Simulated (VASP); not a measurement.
Input:

```
CELL_PARAMETERS angstrom
      0.00000     3.03117     3.03117
      3.03117     0.00000     3.03117
      3.03117     3.03117     0.00000
ATOMIC_POSITIONS crystal
  Sr 0.00000 0.00000 0.00000
  S  0.50000 0.50000 0.50000
```

Method: PBE GGA, VASP's PBE PAW potentials (set 64) (plane waves; VASP). Settings: 480 eV cut-off, 8×8×8 Γ-centred mesh, Gaussian smearing of 0.050 eV, potentials Sr_sv S.

### Question
What does the run give for the energy per atom (σ→0), band gap (on the k-mesh) with the smallest direct gap where there is one?

### Answer

The band gap (on the k-mesh) is 2.50 eV and the smallest direct gap (on the k-mesh) comes out as 2.97 eV. The energy per atom (σ→0) comes out as -5.031 eV/atom.

Only differences to runs with the same potentials and settings are physical.

The compound is SrS in the rock salt structure. It was relaxed first.
